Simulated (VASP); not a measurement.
A VASP calculation is set up with these files.

KPOINTS:
```
Automatic mesh
0
Gamma
4 4 4
0 0 0
```

### INCAR
```
ALGO=Normal   ! blocked Davidson
LASPH=.TRUE.   ! aspherical one-centre terms
EDIFF=1E-8
LREAL=.FALSE.
LWAVE=.TRUE.
LCHARG=.FALSE.
SYSTEM=CsF
PREC=Normal
ISMEAR=0   ! Gaussian
NELM=100
SIGMA=0.01   ! width (eV)
GGA=PE   ! PBE
ENCUT=500
```

### POSCAR
```
CsF
4.2497120
  0.0000000000   0.7071067404   0.7071067404
  0.7071067404   0.0000000000   0.7071067404
  0.7071067404   0.7071067404   0.0000000000
Cs F
1 1
Cartesian
  0.0000000000   0.0000000000   0.0000000000
  0.7071067404   0.7071067404   0.7071067404
```

POTCAR, in this order: Cs_sv_GW F_GW_new (PBE.64 set). Program: vasp_std.

**Question.** Write an equivalent input for the unnamed code.

**Answer.** One equivalent input (not run):
Unnamed-code input:
```yaml
crystal:
  lattice:
    - [0.0000000, 3.0050000, 3.0050000]
    - [3.0050000, 0.0000000, 3.0050000]
    - [3.0050000, 3.0050000, 0.0000000]
  atoms:
    - { symbol: Cs, position: [0.0000000, 0.0000000, 0.0000000] }
    - { symbol: F, position: [0.5000000, 0.5000000, 0.5000000] }
kpoints:
  mp_grid: { grid: [4, 4, 4] }
hamiltonian:
  xc: pbe
  pseudopotentials: { kind: paw }
scf:
  occupations: { method: gaussian, width: 0.01 }
  max_iter: 100
output: { forces: true, stress: true, eigenvalues: true }
```
What does not carry over: each code has its own PAW files, so the cut-off isn't converted (ENCUT is set for VASP's; basis.ecutwfc is left out, and the unnamed code then takes the one that its files recommend); the unnamed code stops its SCF on the density residual and VASP on the energy change (EDIFF).

The compound is CsF in the rock salt structure. The cell was not relaxed at this level. The k-mesh is coarse (spacing up to 0.45 per Å, 2π included), so the numbers may not be converged in it.
